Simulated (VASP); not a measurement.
Calculation: PBEsol GGA, VASP's PBE PAW potentials (set 64) (plane waves; VASP).

The input files of a VASP run:

KPOINTS:
```
Automatic
0
Gamma
  8 8 8
0 0 0
```

File POSCAR:
```
MgSe
1.0
  0.0000000000   2.7238145580   2.7238145580
  2.7238145580   0.0000000000   2.7238145580
  2.7238145580   2.7238145580   0.0000000000
Mg Se
1 1
Cart
  0.0000000000   0.0000000000   0.0000000000
  2.7238145580   2.7238145580   2.7238145580
```

**INCAR**
```
SYSTEM  =  MgSe
PREC  =  Accurate; ENCUT  =  500; LREAL  =  .False.
LASPH  =  .True.
EDIFF  =  1E-6; NELM  =  100; ALGO  =  Normal
LMAXMIX  =  4
ISMEAR  =  0; SIGMA  =  0.05
GGA  =  PS
IBRION  =  2; NSW  =  40; ISIF  =  3
EDIFFG  =  -0.02; PSTRESS  =  50
LWAVE  =  .False.; LCHARG  =  .False.
```

POTCAR, in this order: Mg Se (PBE.64 set). Program: vasp_std.

Energy and stress use the plane-wave basis of the starting cell.

### Question
Predict the energy per atom (σ→0), volume per atom, band gap (on the k-mesh).

### Answer

```yaml
energy per atom (σ→0): -389.2 kJ/mol-atom
band gap (on the k-mesh): 1.87 eV
volume_per_atom: 18.91 Å³/atom
```

OSZICAR:
```
...
       N       E                     dE             d eps       ncg     rms          rms(c)
DAV:   1    -0.808410626054E+01   -0.53798E-01   -0.34885E-01   560   0.358E+00    0.697E-01
DAV:   2    -0.806986375955E+01    0.14243E-01   -0.32357E-02   480   0.987E-01    0.244E-01
DAV:   3    -0.806754390607E+01    0.23199E-02   -0.11797E-02   496   0.570E-01    0.131E-01
DAV:   4    -0.806750975499E+01    0.34151E-04   -0.98375E-05   512   0.821E-02    0.804E-02
DAV:   5    -0.806749361265E+01    0.16142E-04   -0.29744E-05   520   0.423E-02    0.130E-02
DAV:   6    -0.806749347897E+01    0.13367E-06   -0.29242E-07   296   0.507E-03
   3 F= -.68871259E+01 E0= -.68871259E+01  d E =-.425044E-01
```

The structure was generated: MgSe was put into the rock salt type (Fm-3m), which need not be its known phase. This run relaxes it under an external pressure of 5 GPa. Symmetry was kept, so distortions that lower it aren't found.
